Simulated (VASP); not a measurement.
# Ge5I in VASP: a series of runs

The runs below take Ge5I through work function, with PBEsol.

Everything below comes from runs of VASP 6.6.1. Logs are shortened: lines on timing, memory, paths and dates and some standing lists are left out, and cuts for length are marked.

### Step 1. The structure

The cell holds a slab with vacuum, 12 atoms: a = 4.013 Å, b = 4.013 Å, c = 33.024 Å, α = 90.00°, β = 90.00°, γ = 120.00°.

The cell was built by a generator and needn't be a form met in nature.

### Step 2. Work function, PBEsol

File INCAR:

```
PREC = Accurate
ENCUT = 520
EDIFF = 1E-7
ISMEAR = 0
SIGMA = 0.03
LREAL = F
LASPH = T
NELM = 80
ALGO = Normal
ISIF = 2
LWAVE = F
LCHARG = T
LDIPOL = T
IDIPOL = 3
DIPOL = 0.5 0.5 0.500
GGA = PS
LVHAR = T
LVACPOTAV = T
KPAR = 4
```

File KPOINTS:

```
Automatic mesh
0
Gamma
  7 7 1
```

File POSCAR:

```
Ge5I                                    
1.0
    4.0125481200      0.0000000000      0.0000000000
   -2.0062741100      3.4749685900      0.0000000000
    0.0000000000      0.0000000000     33.0239498500
  Ge              I             
    10     2
Direct
     0.0000000000000000    0.0000000000000000    0.2894585475975072
     0.6666669999999968    0.3333330000000032    0.3135143038135361
     0.6666669999999968    0.3333330000000032    0.3880646791430502
     0.3333330000000032    0.6666669999999968    0.4130335228927147
     0.3333330000000032    0.6666669999999968    0.4875681571200398
     0.0000000000000000    0.0000000000000000    0.5124318428799601
     0.0000000000000000    0.0000000000000000    0.5869695071072872
     0.6666669999999968    0.3333330000000032    0.6119383408569510
     0.6666669999999968    0.3333330000000032    0.6864856961864637
     0.3333330000000032    0.6666669999999968    0.7105414524024928
     0.3333330000000032    0.6666669999999968    0.7869805605979225
     0.0000000000000000    1.0000000000000000    0.2130194394020775
```

Potentials or basis: VASP PAW PBE potentials, release 64 (Ge_d, I).

The run is started by

```sh
$ cat potpaw_PBE.64/Ge_d/POTCAR potpaw_PBE.64/I/POTCAR > POTCAR
$ mpirun -np 4 vasp_std > vasp.out
```

OUTCAR:

```text
PREC = Accurate
   ENCUT = 520
   EDIFF = 1E-7
   ISMEAR = 0
   LREAL = F
   LASPH = T
   NELM = 80
   ISIF = 2
   GGA = PS

 ion  position               nearest neighbor table
   1  0.000  0.000  0.289-   2 2.45   2 2.45   2 2.45  12 2.52
   2  0.667  0.333  0.314-   1 2.45   1 2.45   1 2.45   3 2.46
   3  0.667  0.333  0.388-   4 2.46   4 2.46   4 2.46   2 2.46
   4  0.333  0.667  0.413-   3 2.46   3 2.46   3 2.46   5 2.46
   5  0.333  0.667  0.488-   6 2.46   6 2.46   6 2.46   4 2.46
   6  0.000  0.000  0.512-   5 2.46   5 2.46   5 2.46   7 2.46
   7  0.000  0.000  0.587-   8 2.46   8 2.46   8 2.46   6 2.46
   8  0.667  0.333  0.612-   7 2.46   7 2.46   7 2.46   9 2.46
   9  0.667  0.333  0.686-  10 2.45  10 2.45  10 2.45   8 2.46
  10  0.333  0.667  0.711-   9 2.45   9 2.45   9 2.45  11 2.52
  11  0.333  0.667  0.787-  10 2.52
  12  0.000  0.000  0.213-   1 2.52

  LATTYP: Found a hexagonal cell.
 ALAT       =     4.0125481200
 C/A-ratio  =     8.2301691749

  Lattice vectors:

 A1 = (   4.0125481200,   0.0000000000,   0.0000000000)
 A2 = (  -2.0062741100,   3.4749685900,   0.0000000000)
 A3 = (   0.0000000000,   0.0000000000,  33.0239498500)

Analysis of symmetry for initial positions (statically):
=====================================================================
 Subroutine PRICEL returns:
 Original cell was already a primitive cell.

 Routine SETGRP: Setting up the symmetry group for a
 hexagonal supercell.

 Subroutine GETGRP returns: Found 12 space group operations
 (whereof  6 operations were pure point group operations)
 out of a pool of 24 trial point group operations.

The static configuration has the point symmetry C_3v.
 The point group associated with its full space group is D_3d.

Analysis of symmetry for dynamics (positions and initial velocities):
=====================================================================
 Subroutine PRICEL returns:
 Original cell was already a primitive cell.

 Routine SETGRP: Setting up the symmetry group for a
 hexagonal supercell.

 Subroutine GETGRP returns: Found 12 space group operations
 (whereof  6 operations were pure point group operations)
 out of a pool of 24 trial point group operations.

The dynamic configuration has the point symmetry C_3v.
 The point group associated with its full space group is D_3d.

 Subroutine INISYM returns: Found 12 space group operations
 (whereof  6 operations are pure point group operations),
 and found     1 'primitive' translations

----------------------------------------------------------------------------------------

                                     Primitive cell

  volume of cell :     460.4687

  direct lattice vectors                    reciprocal lattice vectors
     4.012548120  0.000000000  0.000000000     0.249218195  0.143886196  0.000000000
    -2.006274110  3.474968590  0.000000000     0.000000000  0.287772385  0.000000000
     0.000000000  0.000000000 33.023949850     0.000000000  0.000000000  0.030281054

  length of vectors
     4.012548120  4.012548131 33.023949850     0.287772386  0.287772385  0.030281054

  position of ions in fractional coordinates (direct lattice)
     0.000000000  0.000000000  0.289458548
     0.666667000  0.333333000  0.313514304
     0.666667000  0.333333000  0.388064679
     0.333333000  0.666667000  0.413033523
     0.333333000  0.666667000  0.487568157
     0.000000000  0.000000000  0.512431843
     0.000000000  0.000000000  0.586969507
     0.666667000  0.333333000  0.611938341
     0.666667000  0.333333000  0.686485696
     0.333333000  0.666667000  0.710541452
     0.333333000  0.666667000  0.786980561
     0.000000000  0.000000000  0.213019439

  ion indices of the primitive-cell ions
   primitive index   ion index
                 1           1
                 2           2
                 3           3
                 4           4
                 5           5
                 6           6
                 7           7
                 8           8
                 9           9
                10          10
                11          11
                12          12

----------------------------------------------------------------------------------------

 KPOINTS: Automatic mesh

Automatic generation of k-mesh.
 Grid dimensions read from file:
 generate k-points for:    7    7    1

 Generating k-lattice:

  Cartesian coordinates                     Fractional coordinates (reciprocal lattice)
     0.035602599  0.020555171  0.000000000     0.142857143  0.000000000  0.000000000
     0.000000000  0.041110341  0.000000000     0.000000000  0.142857143  0.000000000
     0.000000000  0.000000000  0.030281054     0.000000000  0.000000000  1.000000000

  Length of vectors
     0.041110341  0.041110341  0.030281054

  Shift w.r.t. Gamma in fractional coordinates (k-lattice)
     0.000000000  0.000000000  0.000000000

 Subroutine IBZKPT returns following result:
 ===========================================

 Found      8 irreducible k-points:

 Following reciprocal coordinates:
            Coordinates               Weight
  0.000000  0.000000  0.000000      1.000000
  0.142857  0.000000  0.000000      6.000000
  0.285714  0.000000  0.000000      6.000000
  0.428571  0.000000  0.000000      6.000000
  0.142857  0.142857  0.000000      6.000000
  0.285714  0.142857  0.000000     12.000000
  0.428571  0.142857  0.000000      6.000000
  0.285714  0.285714  0.000000      6.000000
   k-points           NKPTS =      8   k-points in BZ     NKDIM =      8   number of bands    NBANDS=     92
   number of dos      NEDOS =    301   number of ions     NIONS =     12
   total plane-waves  NPLWV = 225000
   dimension x,y,z NGX =    30 NGY =   30 NGZ =  250
   dimension x,y,z NGXF=    60 NGYF=   60 NGZF=  500
   ions per type =              10   2
   NGX,Y,Z   is equivalent  to a cutoff of  12.43, 12.43, 12.59 a.u.
   NGXF,Y,Z  is equivalent  to a cutoff of  24.86, 24.86, 25.17 a.u.
 SYSTEM =  unknown system
   PREC   = accura    normal or accurate (medium, high low for compatibility)
   ISTART =      0    job   : 0-new  1-cont  2-samecut
   ICHARG =      2    charge: 1-file 2-atom 10-const
   ISPIN  =      1    spin polarized calculation?
   LNONCOLLINEAR =      F non collinear calculations
   LSORBIT =      F    spin-orbit coupling
   LASPH  =      T    aspherical Exc in radial PAW
   ENCUT  =  520.0 eV  38.22 Ry    6.18 a.u.   7.46  7.46 61.40*2*pi/ulx,y,z
   NELM   =     80;   NELMIN=  2; NELMDL= -5     # of ELM steps
   EDIFF  = 0.1E-06   stopping-criterion for ELM
   LREAL  =      F    real-space projection
   EDIFFG = 0.1E-05   stopping-criterion for IOM
   NSW    =      0    number of steps for IOM
   IBRION =     -1    ionic relax: 0-MD 1-quasi-New 2-CG
   NFREE  =      0    steps in history (QN), initial steepest desc. (CG)
   ISIF   =      2    stress and relaxation
   ISYM   =      2    0-nonsym 1-usesym 2-fastsym
   POTIM  = 0.5000    time-step for ionic-motion
   TEBEG  =    0.0;   TEEND  =   0.0 temperature during run
   PSTRESS=    0.0 pullay stress
   NELECT =     154.0000    total number of electrons
   NUPDOWN=      -1.0000    fix difference up-down
   EMIN   =  10.00;   EMAX   =-10.00  energy-range for DOS
   EFERMI =   0.00;   METHOD = LEGACY
   ISMEAR =     0;   SIGMA  =   0.03  broadening in eV -4-tet -1-fermi 0-gaus
   EFERMI_NEDOS =   21; number of points for ismear=-14 and -15
   IALGO  =     38    algorithm
   IMIX   =      4    mixing-type and parameters
     AMIX     =   0.40;   BMIX     =  1.00
     AMIX_MAG =   1.60;   BMIX_MAG =  1.00
  volume/ion in A,a.u.               =      38.37       258.95
  Fermi-wavevector in a.u.,A,eV,Ry     =   1.136358  2.147404 17.569320  1.291309
  Thomas-Fermi vector in A             =   2.273063
   LORBIT       =      0    0 simple, 1 ext, 2 COOP (PROOUT), +10 PAW based schemes
   GGA     = PS    functional components
   LHFCALC =     F    Hartree Fock is set to
   AEXX    =    0.0000 exact exchange contribution
   IVDW    =     0    specifies the selected vdW correction
   LEPSILON=     F    determine dielectric tensor
   LRPA    =     F    only Hartree local field effects (RPA)
 non-spin polarized calculation
 Gauss-broadening in eV      SIGMA  =   0.03
  energy-cutoff  :      520.00
  volume of cell :      460.47
 maximum number of plane-waves:     12465
 NGX is ok and might be reduce to    30
   NGX = 15   NGY = 15   NGZ =123

 number of electron     154.0000093 magnetization

 dipolmoment           0.000000      0.000000     -0.001115 electrons x Angstroem

 Free energy of the ion-electron system (eV)
  ---------------------------------------------------
  ext. energy  EPLUGINS =         0.00000000
  ---------------------------------------------------
  free energy    TOTEN  =       -53.12340546 eV

  energy without entropy =      -53.12248264  energy(sigma->0) =      -53.12294405

 E-fermi :   1.4830     XC(G=0):  -6.7421

 val. band max:        1.4034076249   @ k =   0.0000   0.0000   0.0000
 cond. band min:       1.4889708365   @ k =   0.0000   0.0000   0.0000
 fundamental gap:      0.0855632116
 Fermi energy:         1.4829603472

 k-point     1 :       0.0000    0.0000    0.0000
  band No.  band energies     occupation
      1     -23.5531      2.00000
      2     -23.5530      2.00000
      3     -23.5406      2.00000
      4     -23.5386      2.00000
      5     -23.5386      2.00000
      6     -23.5262      2.00000
[... 81 lines left out ...]
     88       4.5328      0.00000
     89       4.9058      0.00000

 k-point     2 :       0.1429    0.0000    0.0000
  band No.  band energies     occupation
      1     -23.5591      2.00000
      2     -23.5556      2.00000
      3     -23.5446      2.00000
      4     -23.5412      2.00000
      5     -23.5392      2.00000
      6     -23.5248      2.00000
[... 550 lines left out ...]
      5     -23.5409      2.00000
      6     -23.5266      2.00000
[... 81 lines left out ...]
     88       6.2204      0.00000
     89       6.2821      0.00000
 [bands above 89 left out]

------------------------ aborting loop because EDIFF is reached ----------------------------------------

  FORCE on cell =-STRESS in cart. coord.  units (eV):
  Direction    XX          YY          ZZ          XY          YZ          ZX
  --------------------------------------------------------------------------------------
  -------------------------------------------------------------------------------------
  Total        2.2721512      2.2721511     -0.5283431     -0.0000000      0.0000000      0.0000000
  in kB        7.9058332      7.9058332     -1.8383425     -0.0000001      0.0000000      0.0000000
  external PRESSURE =       4.6577746 kB  Pullay stress =       0.0000000 kB

 VOLUME and BASIS-vectors are now :
 -----------------------------------------------------------------------------
  energy-cutoff  :      520.00
  volume of cell :      460.47
      direct lattice vectors                 reciprocal lattice vectors
     4.012548120  0.000000000  0.000000000     0.249218195  0.143886196  0.000000000
    -2.006274110  3.474968590  0.000000000     0.000000000  0.287772385  0.000000000
     0.000000000  0.000000000 33.023949850     0.000000000  0.000000000  0.030281054

 POSITION                                       TOTAL-FORCE (eV/Angst)
 -----------------------------------------------------------------------------------
      0.00000      0.00000      9.55906        -0.000000      0.000000      0.008261
      2.00628      1.15832     10.35348         0.000000      0.000000      0.007368
      2.00628      1.15832     12.81543        -0.000000     -0.000000      0.004565
     -0.00000      2.31665     13.64000        -0.000000      0.000000      0.008225
     -0.00000      2.31665     16.10143        -0.000000      0.000000      0.009180
      0.00000      0.00000     16.92252         0.000000     -0.000000     -0.009180
      0.00000      0.00000     19.38405         0.000000     -0.000000     -0.008225
      2.00628      1.15832     20.20862         0.000000      0.000000     -0.004565
      2.00628      1.15832     22.67047         0.000000      0.000000     -0.007368
     -0.00000      2.31665     23.46489         0.000000     -0.000000     -0.008261
     -0.00000      2.31665     25.98921        -0.000000      0.000000     -0.006012
      0.00000      0.00000      7.03474         0.000000     -0.000000      0.006012
 -----------------------------------------------------------------------------------
    total drift:                                0.000075     -0.000044     -0.229238

  FREE ENERGIE OF THE ION-ELECTRON SYSTEM (eV)
  ---------------------------------------------------
  free  energy   TOTEN  =       -53.1234054553 eV

  energy  without entropy=      -53.1224826398  energy(sigma->0) =      -53.12294405

 vacuum level on the upper side and lower side of the slab         6.171         6.186
```

Wall time 2.8 min (4 MPI ranks of Intel Xeon 6975P-C (Granite Rapids), shared host); peak memory 0.68 GiB.

Results:

| Quantity | Value |
| --- | --- |
| Free energy | -53.1234 eV |
| Largest force | 0.009 eV/Å |
| Band gap on the k mesh | none (metal or under the smearing width) |
| Work function of the upper face | 4.69 eV |
| Work function of the lower face | 4.70 eV |

Forces in eV/Å, atoms in the order of the input:
```
Ge   0.000  0.000  0.008
Ge   0.000  0.000  0.007
Ge   0.000  0.000  0.005
Ge   0.000  0.000  0.008
Ge   0.000  0.000  0.009
Ge   0.000  0.000 -0.009
Ge   0.000  0.000 -0.008
Ge   0.000  0.000 -0.005
Ge   0.000  0.000 -0.007
Ge   0.000  0.000 -0.008
I    0.000  0.000 -0.006
I    0.000  0.000  0.006
```

Caveat: the PAW data sets were made with another functional, which shifts forces and pressure a little. Spin-orbit coupling is left out, which matters for the levels of I.

(Part 1 of 2 ends here.)
